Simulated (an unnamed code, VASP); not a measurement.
**GaSb in two plane-wave programs**

Aim: how closely do two programs agree when they are given the same cell, functional and k mesh? The cell is generated by rule, not measured, and may not be a known phase. The structure shown is the end of the unnamed-code relaxation below.

Main program and level: unnamed code; plane waves, with VASP 6.6.1 beside it; r2SCAN.

### 1. Starting point

Symmetry: I-4m2, No. 119, tetragonal system. Conventional cell: a = 4.388 Å, b = 4.388 Å, c = 6.062 Å, α = 90.00°, β = 90.00°, γ = 90.00°. Nearest to Ga lie 4 Sb at 2.67 Å. Sb has 4 Ga at 2.67 Å nearest. Farther neighbours are not listed.

### 2. The unnamed code: relaxation, r2SCAN

The unnamed code runs on its default PAW (the set named soft_2) files.

This run makes the geometry at which the two programs are then compared.

input.yaml reads:

```yaml
crystal:
  lattice:
    - [4.388, 0.0, 0.0]
    - [0.0, 4.388, 0.0]
    - [0.0, 0.0, 6.2301016218]
  atoms:
    - { symbol: Ga, position: [0.0, 0.0, 0.0] }
    - { symbol: Sb, position: [0.5, 0.0, 0.25] }
    - { symbol: Ga, position: [0.5, 0.5, 0.5] }
    - { symbol: Sb, position: [0.0, 0.5, 0.75] }
kpoints:
  mp_grid: { grid: [6, 6, 4] }
scf:
  occupations: { method: fixed }
  max_iter: 120
hamiltonian:
  xc: r2scan
output: {}
relax:
  f_tol: 0.01
  max_steps: 40
  cell: { fix: [a, b, angles] }
```

Started as:

```bash
> dft run input.yaml --threads 4 --pin off --max-ram 10240MiB --backend cpu --events-out ev --progress --plain --runs-dir out
```

Numbers of over 12 decimals in the logs are rounded to 6 here.

Log:

```text
Engine: dft, aarch64-unknown-linux-gnu
Pseudopotentials: kind: paw
Pseudopotential: Ga, paw, valence charge 13, recommended cutoff 500 eV (meta_gga), Ga.paw
Pseudopotential: Sb, paw, valence charge 15, recommended cutoff 500 eV (meta_gga), Sb.paw
Functional definition: r2SCAN
  parameter k0 = 0.174
  parameter k1 = 0.065
  parameter a1 = 4.9479
  exchange = r2scan_x(k0 = k0, k1 = k1, a1 = a1)
  correlation = r2scan_c
Crystal: 4 atoms, lattice volume = 119.958 Å³
Basis set: ecut = 500 eV, 2995 PW (Γ), exchange–correlation on 144×144×192 points (64 copies of the dense FFT grid, shifted against one another)
Bands: 34, of which v1, the nominal top of the filled ones, is band 28 counted from 1 (27 counted from 0)
Symmetry: 16 space group operations
Space group: I-4m2 (ITA 119), of the structure as read, at distance tolerance 4.9e-5 Å
k-points: 30 of 144 (time reversal used)
Non-local potential: Ga, projectors of the file, l = 0: 2, l = 1: 2, l = 2: 3, l = 3: 1
Non-local potential: Sb, projectors of the file, l = 0: 2, l = 1: 2, l = 2: 2, l = 3: 2
PAW form: soft (Blöchl's): semilocal exchange-correlation on the pseudo side does not see the compensation charge
PAW frozen core: Ga, regenerated for the run's functional (the file was generated under x = pbe(κ = 0.804, μ = 0.219515), c = pbe(β = 0.066725))
PAW frozen core: Sb, regenerated for the run's functional (the file was generated under x = pbe(κ = 0.804, μ = 0.219515), c = pbe(β = 0.066725))
PAW one-centre angular grid: Ga, 590 points (default); XC on 160 Gauss nodes
PAW one-centre angular grid: Sb, 590 points (default); XC on 160 Gauss nodes
Initial density: superposition of atomic densities (neutral atoms: chi_scale 0, normalization atom), corrected by the library's trained network
Initial wavefunctions: pseudopotential atomic-orbital guess
Functional: x = r2scan, c = r2scan; τ floored in thin density (d = 2e-4 eV/Å³)
SCF iter   1: F=—  HF=-20579.670640 eV  |F-HF|=—  |Δ(HF+E_count)|=         —  Δρ=7.66e-3  dr2=2.92e-2  dr2_τ=5.41e-3  ethr=1.77e-3  ⟨swp⟩=4.9  Hψ=3536  notcnv=0  defer=107
preconditioner: auto → Resta (q_TF=auto, 2.403 Å⁻¹)  ε∞=3.0  [insulator: Δε(μ)=0.040 eV  Ē_g=14.447 eV  n_scr=28 (ndim 8)  ℏωp=20.3 eV  f_vac=0.103  ε∞_Penn≈3.0]
SCF iter   2: F=—  HF=-20579.682450 eV  |F-HF|=—  |Δ(HF+E_count)|=   1.18e-2  Δρ=2.27e-3  dr2=2.95e-3  dr2_τ=7.80e-5  ethr=5.22e-5  ⟨swp⟩=2.0  Hψ=1863  notcnv=0  defer=119
SCF iter   3: F=—  HF=-20579.682083 eV  |F-HF|=—  |Δ(HF+E_count)|=   3.66e-4  Δρ=1.78e-3  dr2=1.52e-3  dr2_τ=1.71e-5  ethr=5.27e-6  ⟨swp⟩=2.0  Hψ=1566  notcnv=0  defer=90
automatic band count: iteration 3 solves 33 bands in place of 34: the levels show a gap, and the empty bands left out lie too high to hold charge; the band table lists the bands solved (type scf.n_extra_bands for more)
SCF iter   4: F=—  HF=-20579.682232 eV  |F-HF|=—  |Δ(HF+E_count)|=   1.48e-4  Δρ=6.41e-4  dr2=2.15e-4  dr2_τ=3.17e-6  ethr=2.72e-6  ⟨swp⟩=2.0  Hψ=1026  notcnv=0  defer=90
SCF iter   5: F=—  HF=-20579.682270 eV  |F-HF|=—  |Δ(HF+E_count)|=   3.80e-5  Δρ=1.24e-4  dr2=1.16e-5  dr2_τ=6.11e-8  ethr=3.84e-7  ⟨swp⟩=2.0  Hψ=1120  notcnv=0  defer=52
SCF iter   6: F=—  HF=-20579.682261 eV  |F-HF|=—  |Δ(HF+E_count)|=   8.45e-6  Δρ=1.46e-5  dr2=2.67e-7  dr2_τ=1.14e-9  ethr=2.07e-8  ⟨swp⟩=2.0  Hψ=1200  notcnv=0  defer=24
SCF iter   7: F=-20579.682261 eV  HF=-20579.682261 eV  |F-HF|=1.39e-9  |Δ(HF+E_count)|=   1.10e-7  Δρ=2.48e-6  dr2=6.20e-9  dr2_τ=1.41e-10  ethr=1.79e-10  ⟨swp⟩=5.0  Hψ=3627  notcnv=0
SCF 1 converged in 7 iterations: F = -20579.682261 eV  dr2 = 6.20e-9
  greatest PAW one-centre occupation: 0.994 electrons in one spin orbital (limit 2), on the Ga atom at site 2 (counted from 0), in its partial waves of l = 2
relax step   1: F+E_penalty+E_count = -20579.68226127 eV  Δ(F+E_penalty+E_count) = +0.000e0 eV  max|allowed force component| = 2.255e-17 eV/Å  Δτ_max = 0.0000 Å  P = -1.949 GPa  Ω = 119.958 Å³  fix = [a, b, alpha, beta, gamma]  reactions: a -1.822, b -1.822 GPa  (7 SCF iters, dr2 threshold 1.00e-7 eV, accepted)
[...]
relax step   2: F+E_penalty+E_count = -20579.70157323 eV  Δ(F+E_penalty+E_count) = -1.931e-2 eV  max|allowed force component| = 1.518e-16 eV/Å  Δτ_max = 0.0000 Å  P = -0.006 GPa  Ω = 115.269 Å³  energy of the carried Pulay correction = +8.411e-4 eV  fix = [a, b, alpha, beta, gamma]  reactions: a -0.505, b -0.505 GPa  (6 SCF iters, dr2 threshold 4.00e-7 eV, accepted)
[...]
relax step   3: F+E_penalty+E_count = -20579.70564439 eV  Δ(F+E_penalty+E_count) = -4.071e-3 eV  max|allowed force component| = 7.980e-17 eV/Å  Δτ_max = 0.0000 Å  P = -0.654 GPa  Ω = 116.725 Å³  energy of the carried Pulay correction = +5.763e-4 eV  fix = [a, b, alpha, beta, gamma]  reactions: a -0.965, b -0.965 GPa  (6 SCF iters, dr2 threshold 4.00e-7 eV, accepted)
[...]
relax step   4: F+E_penalty+E_count = -20579.70514353 eV  Δ(F+E_penalty+E_count) = +5.009e-4 eV  max|allowed force component| = 8.327e-17 eV/Å  Δτ_max = 0.0000 Å  P = -0.658 GPa  Ω = 116.725 Å³  fix = [a, b, alpha, beta, gamma]  reactions: a -0.967, b -0.967 GPa  stress off target by 4.11e-2 GPa on what of the cell is left free  SCF on the basis re-selected at this cell (its energy is not comparable with the rows above)  (6 SCF iters)
basis re-selected at this cell: Δ(F+E_penalty+E_count) = +5.009e-4 eV, ΔP = -0.004 GPa vs the last step (what re-selecting the basis moved, of the pressure what is left beyond the Pulay correction that the steps carried, after the strain that the cell walked since its last selection, with what the two solves' SCF thresholds leave and, on support functions, any second-order correction that the steps lacked; it is no measure of the basis error at this ecutwfc). The dense FFT grid was sized anew with the basis: this SCF ran on 36×36×45 points, the steps before it on 36×36×48, so part of this shift can come from that change (see relax.cell in the input reference). [rest of the remark cut]
SCF converged after 6 iterations
Free energy (F): -20579.705144 eV
Harris-Foulkes:  -20579.705144 eV  (|F-HF|=0.00e0)
Internal energy: -20579.705144 eV  (E = F + TS)
E sigma→0 (E₀):  -20579.705144 eV
Fermi energy:    7.361414 eV
--- Per-component energies (eV) ---
  E_band       = -570.907900
  E_kinetic    = 642.101045
  E_local      = -7884.565462  (includes V_loc(G=0)·N_el)
  E_nonlocal   = 1580.469044
  E_hartree    = 3630.122641
  E_xc         = -378.083047
  E_vxc        = -322.734322  (∫ρ·V_xc dr)
  E_paw        = -13213.137138  (= ΣΔE_a)
  E_vpaw       = -1866.532708  (= ΣTr[D̂ρ^β])
  E_aug_tail   = -0.000088  (compensation charges beyond the density's cutoff)
  E_vtau       = 20.109280  (kinetic-family band-sum trace: ∫τ·v_τ [+ j·A + Jᵃ·Aᵃ] dr)
  E_ewald      = -4956.318073
  E_core_change = -0.294066  (= ΣΔE_core)
  E_smearing   = -0.000000  (= −TS)
  E_closure    = 0.000000  (closes the sum)
  Σ components = -20579.705144   (vs F -20579.705144, Δ=0.00e0)
--- Forces (eV/Å), atoms counted from 1 ---
  atom   1  Ga     0.00000000    -0.00000000    -0.00000000
  atom   2  Sb    -0.00000000    -0.00000000     0.00000000
  atom   3  Ga     0.00000000    -0.00000000    -0.00000000
  atom   4  Sb    -0.00000000     0.00000000     0.00000000
  max |Σ_I F_I| component: 5.55e-17 eV/Å
--- Stress (GPa, compression-positive) ---
       -0.966968       0.000000      -0.000000
        0.000000      -0.966968       0.000000
       -0.000000      -0.000000      -0.041055
  P = ⅓ Tr σ = -0.6583 GPa (-6.583 kbar)
--- Relaxed structure (3 steps of the walk, 3 accepted, 1 SCFs on fresh bases) ---
  F+E_penalty+E_count = -20579.70514353 eV   max|allowed force component| = 8.327e-17 eV/Å   (the final SCF, on the basis selected at the relaxed cell)
  cell:  # Å, volume = 116.7255 Å³
    - [4.388, 0.0, 0]
    - [0.0, 4.388, 0]
    - [0, 0, 6.062231]
  atoms:
    - { symbol: Ga, position: [0, 0, 0] }
    - { symbol: Sb, position: [0.5, 0, 0.250000] }
    - { symbol: Ga, position: [0.5, 0.5, 0.500000] }
    - { symbol: Sb, position: [0, 0.5, 0.750000] }
```

The job ended after 20 s (4 threads of Arm Neoverse V2, shared host; peak memory 0.69 GiB).

In the SCF lines HF is the Harris–Foulkes energy and dr2 the Hartree energy of the density residual, in eV; the loop may stop once dr2 is under the threshold and the program's other checks hold. Hψ counts applications of the Hamiltonian.

### 3. VASP: single point, r2SCAN

The same cell, functional and mesh now go to VASP, with its own data sets.

Lines of VASP's logs that name or quote its potential files are left out.

INCAR reads:

```
SYSTEM = GaSb
PREC = Accurate
ENCUT = 550
EDIFF = 1E-06
NELM = 120
ISMEAR = 0
SIGMA = 0.01
LREAL = .FALSE.
ALGO = Normal
METAGGA = R2SCAN
LASPH = .TRUE.
NBANDS = 24
LORBIT = 11
LWAVE = .FALSE.
LCHARG = .FALSE.
ISIF = 2
GGA_COMPAT = .FALSE.
EFERMI = MIDGAP
LMIXTAU = .TRUE.
KPAR = 2
```

POSCAR reads:

```
GaSb
1.0
    4.3880000000      0.0000000000      0.0000000000
    0.0000000000      4.3880000000      0.0000000000
    0.0000000000      0.0000000000      6.0622311085
Ga Sb
2 2
Direct
    0.0000000000      0.0000000000      0.0000000000
    0.5000000000      0.5000000000      0.5000000000
    0.5000000000      0.0000000000      0.2500000000
    0.0000000000      0.5000000000      0.7500000000
```

KPOINTS reads:

```
Automatic mesh
0
Gamma
6 6 4
0 0 0
```

The projector-augmented-wave data sets are Ga_d and Sb (PBE family, release 64).

Started as:

```bash
> mpirun -np 2 vasp_std
```

Log:

```text
[banner, memory and clock lines left out]
running    2 mpi-ranks, on    1 nodes
 distrk:  each k-point on    1 cores,    2 groups
 distr:  one band on    1 cores,    1 groups

 POSCAR found type information on POSCAR GaSb
 POSCAR found :  2 types and       4 ions
|                                                                             |
|               ----> ADVICE to this user running VASP <----                  |
|                                                                             |
|     You enforced a specific xc type in the INCAR file but a different       |
|     [... a line on the potential file left out ...]
|     I HOPE YOU KNOW WHAT YOU ARE DOING!                                     |
|                                                                             |

 LDA part: xc-table for (None), standard interpolation
 POSCAR, INCAR and KPOINTS ok, starting setup
 FFT: planning ... GRIDC
 FFT: planning ... GRID_SOFT
 FFT: planning ... GRID
 WAVECAR not read
 entering main loop
       N       E                     dE             d eps       ncg     rms          rms(c)
DAV:   1     0.173286287504E+03    0.17329E+03   -0.17805E+04  1440   0.200E+03
DAV:   2    -0.547691936118E+02   -0.22806E+03   -0.22281E+03  1648   0.454E+02
DAV:   3    -0.782474895398E+02   -0.23478E+02   -0.23264E+02  1736   0.118E+02
DAV:   4    -0.788486220878E+02   -0.60113E+00   -0.60089E+00  1608   0.213E+01
DAV:   5    -0.788648486156E+02   -0.16227E-01   -0.16225E-01  1848   0.328E+00    0.405E+00
DAV:   6    -0.766877752641E+02    0.21771E+01   -0.68146E-01  1672   0.118E+01    0.268E+00
DAV:   7    -0.736838228631E+02    0.30040E+01   -0.65769E-01  1496   0.710E+00    0.803E-01
DAV:   8    -0.750019189059E+02   -0.13181E+01   -0.80940E-01  1472   0.599E+00    0.307E-01
DAV:   9    -0.751337612338E+02   -0.13184E+00   -0.62912E-02  1592   0.146E+00    0.300E-01
DAV:  10    -0.751522286473E+02   -0.18467E-01   -0.12862E-02  1632   0.863E-01    0.203E-01
DAV:  11    -0.751818301304E+02   -0.29601E-01   -0.20861E-02  1472   0.958E-01    0.883E-02
DAV:  12    -0.751844306193E+02   -0.26005E-02   -0.33098E-03  1488   0.378E-01    0.444E-02
DAV:  13    -0.751856217933E+02   -0.11912E-02   -0.18256E-03  1536   0.314E-01    0.323E-02
DAV:  14    -0.751856449277E+02   -0.23134E-04   -0.53646E-04  1512   0.231E-01    0.196E-02
DAV:  15    -0.751859966184E+02   -0.35169E-03   -0.26792E-04  1552   0.124E-01    0.898E-03
DAV:  16    -0.751860433062E+02   -0.46688E-04   -0.13768E-05  1736   0.350E-02    0.222E-03
DAV:  17    -0.751860517193E+02   -0.84130E-05   -0.30152E-05  1536   0.404E-02    0.198E-03
DAV:  18    -0.751860601392E+02   -0.84199E-05   -0.37590E-06  1256   0.176E-02    0.177E-03
DAV:  19    -0.751860613141E+02   -0.11749E-05   -0.70148E-07  1048   0.785E-03    0.340E-04
DAV:  20    -0.751860618865E+02   -0.57246E-06   -0.67072E-07   968   0.612E-03
   1 F= -.75186062E+02 E0= -.75186062E+02  d E =-.413638E-51
```

Parts of OUTCAR (step 3):

```text
ion  position               nearest neighbor table
   1  0.000  0.000  0.000-   3 2.67   4 2.67   4 2.67   3 2.67
   2  0.500  0.500  0.500-   3 2.67   4 2.67   3 2.67   4 2.67
   3  0.500  0.000  0.250-   1 2.67   2 2.67   2 2.67   1 2.67
   4  0.000  0.500  0.750-   1 2.67   2 2.67   1 2.67   2 2.67

  LATTYP: Found a simple tetragonal cell.
 ALAT       =     4.3880000000
 C/A-ratio  =     1.3815476546

 Subroutine GETGRP returns: Found  8 space group operations
 (whereof  8 operations were pure point group operations)

The static configuration has the point symmetry D_2d.

 Found     30 irreducible k-points:

   k-points           NKPTS =     30   k-points in BZ     NKDIM =     30   number of bands    NBANDS=     24

   dimension x,y,z NGX =    36 NGY =   36 NGZ =   48
   dimension x,y,z NGXF=    72 NGYF=   72 NGZF=   96

   ENCUT  =  550.0 eV  40.42 Ry    6.36 a.u.   8.39  8.39 11.59*2*pi/ulx,y,z

   NELECT =      36.0000    total number of electrons

 k-points in reciprocal lattice and weights: Automatic mesh
   0.00000000  0.00000000  0.00000000       0.007
   0.16666667  0.00000000  0.00000000       0.028
   0.33333333  0.00000000  0.00000000       0.028
   0.50000000  0.00000000  0.00000000       0.014
   0.16666667  0.16666667  0.00000000       0.028
   0.33333333  0.16666667  0.00000000       0.056
   0.50000000  0.16666667  0.00000000       0.028
   0.33333333  0.33333333  0.00000000       0.028
   0.50000000  0.33333333  0.00000000       0.028
[...]
0.50000000  0.33333333  0.50000000       0.028
   0.50000000  0.50000000  0.50000000       0.007

 average (electrostatic) potential at core
       1 -70.7121       2 -70.7121       3 -92.9550       4 -92.9550

 E-fermi :   4.6842

 k-point     1 :       0.0000    0.0000    0.0000
  band No.  band energies     occupation
    ...
     14       1.7691      2.00000
     15       1.7691      2.00000
     16       4.4434      2.00000
     17       4.4434      2.00000
     18       4.5798      2.00000
     19       4.7885      0.00000
     20       5.5047      0.00000
     21       5.9056      0.00000
     22       7.4291      0.00000
     23       7.5036      0.00000
    ...

 k-point     2 :       0.1667    0.0000    0.0000
  band No.  band energies     occupation
    ...
     14       1.1433      2.00000
     15       1.9447      2.00000
     16       2.4074      2.00000
     17       3.8500      2.00000
     18       4.3006      2.00000
     19       5.8388      0.00000
     20       6.0128      0.00000
     21       7.1664      0.00000
     22       7.7046      0.00000
     23       7.8387      0.00000
    ...

 k-point     3 :       0.3333    0.0000    0.0000
  band No.  band energies     occupation
    ...
     14       0.4148      2.00000
     15       0.7776      2.00000
     16       2.4387      2.00000
     17       2.4907      2.00000
     18       3.8409      2.00000
     19       6.2534      0.00000
     20       6.5187      0.00000
     21       8.3233      0.00000
     22       8.6011      0.00000
     23       9.5983      0.00000
    ...

  Total       -0.6418598     -0.6418598      0.0117999      0.0000000      0.0000000      0.0000000
  in kB       -8.8101851     -8.8101851      0.1619662      0.0000000      0.0000000      0.0000000
  external PRESSURE =      -5.8194680 kB  Pullay stress =       0.0000000 kB

  energy-cutoff  :      550.00
  volume of cell :      116.73
      direct lattice vectors                 reciprocal lattice vectors
     4.388000000  0.000000000  0.000000000     0.227894257  0.000000000  0.000000000
     0.000000000  4.388000000  0.000000000     0.000000000  0.227894257  0.000000000
     0.000000000  0.000000000  6.062231108     0.000000000  0.000000000  0.164955770

 POSITION                                       TOTAL-FORCE (eV/Angst)
 -----------------------------------------------------------------------------------
      0.00000      0.00000      0.00000        -0.000000      0.000000      0.000000
      2.19400      2.19400      3.03112         0.000000     -0.000000     -0.000000
      2.19400      0.00000      1.51556        -0.000000      0.000000      0.000000
      0.00000      2.19400      4.54667        -0.000000      0.000000      0.000000
 -----------------------------------------------------------------------------------
    total drift:                                0.000000      0.000000      0.000000

  FREE ENERGIE OF THE ION-ELECTRON SYSTEM (eV)
  ---------------------------------------------------
  free  energy   TOTEN  =       -75.1860618865 eV

  energy  without entropy=      -75.1860618865  energy(sigma->0) =      -75.18606189

 total charge
# of ion       s       p       d       tot
------------------------------------------
    1        0.874   0.751   9.963  11.587
    2        0.874   0.751   9.963  11.587
    3        1.105   1.347   0.027   2.479
    4        1.105   1.347   0.027   2.479
--------------------------------------------------
tot          3.958   4.194  19.981  28.133

[... 3 further parts left out ...]
```

The run ends at a pressure of -0.58 GPa.

### 4. Side by side

Known differences besides the potentials themselves: VASP keeps PBE cores, the unnamed code makes them for the functional; fixed occupations in the unnamed code, narrow Gaussian smearing in VASP; the data sets hold 56 valence electrons in the unnamed code (on its default PAW (the set named soft_2) files) and 36 in VASP; the cutoff is 500 eV in the unnamed code and 550 eV in VASP; the unnamed code's pressure holds a Pulay correction, VASP's none. Total energies have different zeros and are not compared.

Compared:

| quantity | unnamed code | VASP | difference |
| --- | --- | --- | --- |
| pressure (GPa) | -0.66 | -0.58 | -0.08 |
| gap on the k mesh (eV) | 0.225 | 0.209 | +0.017 |

A gap on the mesh is an upper bound, since the band edges may lie between its points.

### 5. What came out

```json
{"difference in gap on the k mesh (single point, r2SCAN)": "0.017 eV"}
```

**Reading.** The difference in gap on the k mesh is 0.017 eV (single point, r2SCAN), within the 0.08 eV picked in this series as the mark of a large difference. The data sets hold unlike numbers of valence electrons (56 in the unnamed code and 36 in VASP), so part of the differences may come from the potentials. Such differences can come from data sets, numerical settings and the points named under the comparisons, not from the functional's error against experiment.

[Lines on the potential files, build, host, timing and source positions are cut from VASP's logs without a mark.]

[Logs are printed without paths, hosts, clocks, repeated set-up lines and the standing remarks that a program may print on its own settings, such as how far it seeks lower states.]

[Hosts, paths, dates, database ids (printed as entryN), source tags and the programs' standing remarks are cut or masked in the printed files.]

[VASP runs that did not converge can be left out without a line of their own.]
